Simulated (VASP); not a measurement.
# TlB (F-43m) in VASP: notebook, part 3 of 3

VASP 6.6.1. Earlier steps stand in the parts before.

## (6) Relaxation of cell and atoms, PBE, target pressure 30 GPa, at which the enthalpy is minimised

INCAR

```
SYSTEM = TlB
PREC = Accurate
ENCUT = 600
EDIFF = 1E-6
ISMEAR = -1
SIGMA = 0.05
LREAL = .FALSE.
LASPH = .TRUE.
NELM = 60
ALGO = Normal
ISIF = 3
LWAVE = .FALSE.
LCHARG = .FALSE.
GGA = PE
IBRION = 2
NSW = 60
EDIFFG = -0.02
PSTRESS = 300
```

KPOINTS

```
Automatic mesh
0
G
  8 8 8
  0 0 0
```

POSCAR

```
TlB
1.0
    0.0000000000      2.9122838200      2.9122838200
    2.9122838200      0.0000000000      2.9122838200
    2.9122838200      2.9122838200      0.0000000000
Tl B
1 1
Direct
    0.7500000000      0.7500000000      0.7500000000
    0.0000000000      0.0000000000      0.0000000000
```

Potentials or basis: VASP PAW PBE potentials, release 64 (Tl_d, B).

On the command line:

```bash
$ cat potpaw_PBE.64/Tl_d/POTCAR potpaw_PBE.64/B/POTCAR > POTCAR
$ mpirun -np 1 vasp_std > vasp.out
```

OUTCAR:

```text
SYSTEM = TlB
   PREC = Accurate
   ENCUT = 600
   EDIFF = 1E-6
   ISMEAR = -1
   LREAL = .FALSE.
   LASPH = .TRUE.
   NELM = 60
   ISIF = 3
   GGA = PE
   IBRION = 2
   NSW = 60
   EDIFFG = -0.02
   PSTRESS = 300

 ion  position               nearest neighbor table
   1  0.750  0.750  0.750-   2 2.52   2 2.52   2 2.52   2 2.52
   2  0.000  0.000  0.000-   1 2.52   1 2.52   1 2.52   1 2.52

  LATTYP: Found a face centered cubic cell.
 ALAT       =     5.8245676400

  Lattice vectors:

 A1 = (   0.0000000000,   2.9122838200,   2.9122838200)
 A2 = (   2.9122838200,   0.0000000000,   2.9122838200)
 A3 = (   2.9122838200,   2.9122838200,   0.0000000000)

Analysis of symmetry for initial positions (statically):
=====================================================================
 Subroutine PRICEL returns:
 Original cell was already a primitive cell.

 Routine SETGRP: Setting up the symmetry group for a
 face centered cubic supercell.

 Subroutine GETGRP returns: Found 24 space group operations
 (whereof 24 operations were pure point group operations)
 out of a pool of 48 trial point group operations.

The static configuration has the point symmetry T_d .

Analysis of symmetry for dynamics (positions and initial velocities):
=====================================================================
 Subroutine PRICEL returns:
 Original cell was already a primitive cell.

 Routine SETGRP: Setting up the symmetry group for a
 face centered cubic supercell.

 Subroutine GETGRP returns: Found 24 space group operations
 (whereof 24 operations were pure point group operations)
 out of a pool of 48 trial point group operations.

The dynamic configuration has the point symmetry T_d .

 Subroutine INISYM returns: Found 24 space group operations
 (whereof 24 operations are pure point group operations),
 and found     1 'primitive' translations

----------------------------------------------------------------------------------------

                                     Primitive cell

  volume of cell :      49.4005

  direct lattice vectors                    reciprocal lattice vectors
     0.000000000  2.912283820  2.912283820    -0.171686563  0.171686563  0.171686563
     2.912283820  0.000000000  2.912283820     0.171686563 -0.171686563  0.171686563
     2.912283820  2.912283820  0.000000000     0.171686563  0.171686563 -0.171686563

  length of vectors
     4.118591276  4.118591276  4.118591276     0.297369850  0.297369850  0.297369850

  position of ions in fractional coordinates (direct lattice)
     0.750000000  0.750000000  0.750000000
     0.000000000  0.000000000  0.000000000

  ion indices of the primitive-cell ions
   primitive index   ion index
                 1           1
                 2           2

----------------------------------------------------------------------------------------

 KPOINTS: Automatic mesh

Automatic generation of k-mesh.
 Grid dimensions read from file:
 generate k-points for:    8    8    8

 Generating k-lattice:

  Cartesian coordinates                     Fractional coordinates (reciprocal lattice)
    -0.021460820  0.021460820  0.021460820     0.125000000  0.000000000  0.000000000
     0.021460820 -0.021460820  0.021460820     0.000000000  0.125000000  0.000000000
     0.021460820  0.021460820 -0.021460820     0.000000000  0.000000000  0.125000000

  Length of vectors
     0.037171231  0.037171231  0.037171231

  Shift w.r.t. Gamma in fractional coordinates (k-lattice)
     0.000000000  0.000000000  0.000000000

 Subroutine IBZKPT returns following result:
 ===========================================

 Found     29 irreducible k-points:

 Following reciprocal coordinates:
            Coordinates               Weight
  0.000000  0.000000  0.000000      1.000000
  0.125000  0.000000  0.000000      8.000000
  0.250000  0.000000  0.000000      8.000000
  0.375000  0.000000  0.000000      8.000000
  0.500000  0.000000  0.000000      4.000000
  0.125000  0.125000  0.000000      6.000000
[... 16 lines left out ...]
  0.500000  0.250000  0.125000     48.000000
 -0.375000  0.250000  0.125000     24.000000
 [... further k-points ...]
   k-points           NKPTS =     29   k-points in BZ     NKDIM =     29   number of bands    NBANDS=     12
   number of dos      NEDOS =    301   number of ions     NIONS =      2
   total plane-waves  NPLWV =  46656
   dimension x,y,z NGX =    36 NGY =   36 NGZ =   36
   dimension x,y,z NGXF=    72 NGYF=   72 NGZF=   72
   ions per type =               1   1
   NGX,Y,Z   is equivalent  to a cutoff of  14.53, 14.53, 14.53 a.u.
   NGXF,Y,Z  is equivalent  to a cutoff of  29.06, 29.06, 29.06 a.u.
 SYSTEM =  TlB
   PREC   = accura    normal or accurate (medium, high low for compatibility)
   ISTART =      0    job   : 0-new  1-cont  2-samecut
   ICHARG =      2    charge: 1-file 2-atom 10-const
   ISPIN  =      1    spin polarized calculation?
   LNONCOLLINEAR =      F non collinear calculations
   LSORBIT =      F    spin-orbit coupling
   LASPH  =      T    aspherical Exc in radial PAW
   ENCUT  =  600.0 eV  44.10 Ry    6.64 a.u.   8.23  8.23  8.23*2*pi/ulx,y,z
   NELM   =     60;   NELMIN=  2; NELMDL= -5     # of ELM steps
   EDIFF  = 0.1E-05   stopping-criterion for ELM
   LREAL  =      F    real-space projection
   EDIFFG = -.2E-01   stopping-criterion for IOM
   NSW    =     60    number of steps for IOM
   IBRION =      2    ionic relax: 0-MD 1-quasi-New 2-CG
   NFREE  =      1    steps in history (QN), initial steepest desc. (CG)
   ISIF   =      3    stress and relaxation
   ISYM   =      2    0-nonsym 1-usesym 2-fastsym
   POTIM  = 0.5000    time-step for ionic-motion
   TEBEG  =    0.0;   TEEND  =   0.0 temperature during run
   PSTRESS=  300.0 pullay stress
   NELECT =      16.0000    total number of electrons
   NUPDOWN=      -1.0000    fix difference up-down
   EMIN   =  10.00;   EMAX   =-10.00  energy-range for DOS
   EFERMI =   0.00;   METHOD = LEGACY
   ISMEAR =    -1;   SIGMA  =   0.05  broadening in eV -4-tet -1-fermi 0-gaus
   EFERMI_NEDOS =   21; number of points for ismear=-14 and -15
   IALGO  =     38    algorithm
   IMIX   =      4    mixing-type and parameters
     AMIX     =   0.40;   BMIX     =  1.00
     AMIX_MAG =   1.60;   BMIX_MAG =  1.00
  volume/ion in A,a.u.               =      24.70       166.69
  Fermi-wavevector in a.u.,A,eV,Ry     =   1.124271  2.124565 17.197573  1.263986
  Thomas-Fermi vector in A             =   2.260942
   LORBIT       =      0    0 simple, 1 ext, 2 COOP (PROOUT), +10 PAW based schemes
   GGA     = PE    functional components
   LHFCALC =     F    Hartree Fock is set to
   AEXX    =    0.0000 exact exchange contribution
   IVDW    =     0    specifies the selected vdW correction
   LEPSILON=     F    determine dielectric tensor
   LRPA    =     F    only Hartree local field effects (RPA)
 conjugate gradient relaxation of ions
 non-spin polarized calculation
  energy-cutoff  :      600.00
  volume of cell :       49.40
 maximum number of plane-waves:      1676
 NGX is ok and might be reduce to    36
   NGX = 17   NGY = 17   NGZ = 17

--------------------------------------- Ionic step        1  -------------------------------------------

 number of electron      16.0000000 magnetization

 Free energy of the ion-electron system (eV)
  ---------------------------------------------------
  ext. energy  EPLUGINS =         0.00000000
  ---------------------------------------------------
  free energy    TOTEN  =        -5.74312381 eV

  energy without entropy =       -5.73088636  energy(sigma->0) =       -5.73700509

 E-fermi :   3.0516     XC(G=0):  -9.0148

 val. band max:        2.9598057831   @ k =  -0.3750   0.1250   0.0000
 cond. band min:       3.0934721121   @ k =   0.5000   0.1250   0.0000
 fundamental gap:      0.1336663290
 Fermi energy:         3.0516330215

 k-point     1 :       0.0000    0.0000    0.0000
  band No.  band energies     occupation
      1      -7.9547      2.00000
      2      -7.9547      2.00000
      3      -7.9547      2.00000
      4      -7.7260      2.00000
      5      -7.7260      2.00000
      6      -6.2901      2.00000
      7       5.0682      0.00000
      8       5.1126      0.00000
      9       5.1126      0.00000
     10       5.1126      0.00000
     11       9.1754      0.00000
     12       9.1754      0.00000
[... 863 lines left out ...]
  enthalpy is  TOTEN    =         0.6260224768 eV   P V=        5.9826874388

--------------------------------------- Ionic step        5  -------------------------------------------

 number of electron      16.0000000 magnetization

 Free energy of the ion-electron system (eV)
  ---------------------------------------------------
  ext. energy  EPLUGINS =         0.00000000
  ---------------------------------------------------
  free energy    TOTEN  =        -5.22801002 eV

  energy without entropy =       -5.21883151  energy(sigma->0) =       -5.22342076

 E-fermi :   7.5277     XC(G=0): -11.1775

 val. band max:        7.5266547166   @ k =   0.2500   0.2500   0.0000
 cond. band min:       7.6092249643   @ k =  -0.3750   0.1250   0.0000
 fundamental gap:      0.0825702478
 Fermi energy:         7.5276880820

 k-point     1 :       0.0000    0.0000    0.0000
  band No.  band energies     occupation
      1      -4.9749      2.00000
      2      -4.7190      2.00000
      3      -4.7190      2.00000
      4      -4.7190      2.00000
      5      -3.9668      2.00000
      6      -3.9668      2.00000
      7      10.9438      0.00000
      8      10.9438      0.00000
      9      10.9438      0.00000
     10      12.7581      0.00000
     11      15.6610      0.00000
     12      15.6610      0.00000
[... 374 lines left out ...]
  FREE ENERGIE OF THE ION-ELECTRON SYSTEM (eV)
  ---------------------------------------------------
  free  energy   TOTEN  =        -5.2280100153 eV

  energy  without entropy=       -5.2188315145  energy(sigma->0) =       -5.22342076

  enthalpy is  TOTEN    =         0.6171322587 eV   P V=        5.8451422740

 reached required accuracy - stopping structural energy minimisation
```

Wall time 94 s (1 thread of Intel Xeon 6975P-C (Granite Rapids), shared host); peak memory 0.23 GiB.

What came out:

| Property | Result |
| --- | --- |
| Free energy | -5.2280 eV |
| Relaxed volume | 15.61 Å³/atom |
| Relaxed cell | a = 3.534 Å, b = 3.534 Å, c = 3.534 Å, α = 60.00°, β = 60.00°, γ = 60.00° |
| Space group after relaxing (to 0.05 Å) | F-43m (No. 216) |
| Energy change on relaxing (the enthalpy is what falls) | +257.6 meV/atom |
| Ionic steps | 5 |
| Pressure after relaxing | 30.1 GPa |
| Band gap on the k mesh | none (metal or under the smearing width) |

The path:
| step | energy change (eV) | largest force (eV/Å) | pressure (GPa) | volume (Å³) |
| --- | --- | --- | --- | --- |
| 1 | 0.0000 | 0.0000 | -6.41 | 49.40 |
| 2 | 8.5463 | 0.0000 | 260.78 | 19.15 |
| 3 | 0.2439 | 0.0000 | 21.49 | 32.91 |
| 4 | 0.3865 | 0.0000 | 26.11 | 31.95 |
| 5 | 0.5151 | 0.0000 | 30.06 | 31.22 |

Final structure:
```yaml
crystal:
  lattice:
    - [0.00000, 2.49911, 2.49911]
    - [2.49911, 0.00000, 2.49911]
    - [2.49911, 2.49911, 0.00000]
  atoms:
    - { symbol: Tl, position: [0.75000, 0.75000, 0.75000] }
    - { symbol: B, position: [0.00000, 0.00000, 0.00000] }
```

Caveat: the cell is relaxed towards a set pressure, so the enthalpy falls and the energy may rise; the volume moved by over 15 % at a fixed basis, so the end points are rough.

## (7) Summary

| cell | target pressure | gap on the mesh (eV) | pressure (GPa) |
| --- | --- | --- | --- |
| relaxed to 2 GPa | 2 GPa | none | 1.9 |
| relaxed to 5 GPa | 5 GPa | none | 5.0 |
| relaxed to 10 GPa | 10 GPa | none | 9.8 |
| relaxed to 20 GPa | 20 GPa | none | 20.0 |
| relaxed to 30 GPa | 30 GPa | none | 30.1 |

Alike in all rows: task relaxation of cell and atoms; level PBE; potentials or basis VASP PAW PBE potentials, release 64 (Tl_d, B); no spin polarisation; k mesh 8 × 8 × 8; cutoff (eV) 600; smearing fermi-dirac 0.05 eV.

Caveats: the cell is relaxed towards a set pressure, so the enthalpy falls and the energy may rise; the volume moved by over 15 % at a fixed basis, so the end points are rough.

Total energies depend on the potentials used, so only differences within one code and one set of settings carry meaning.
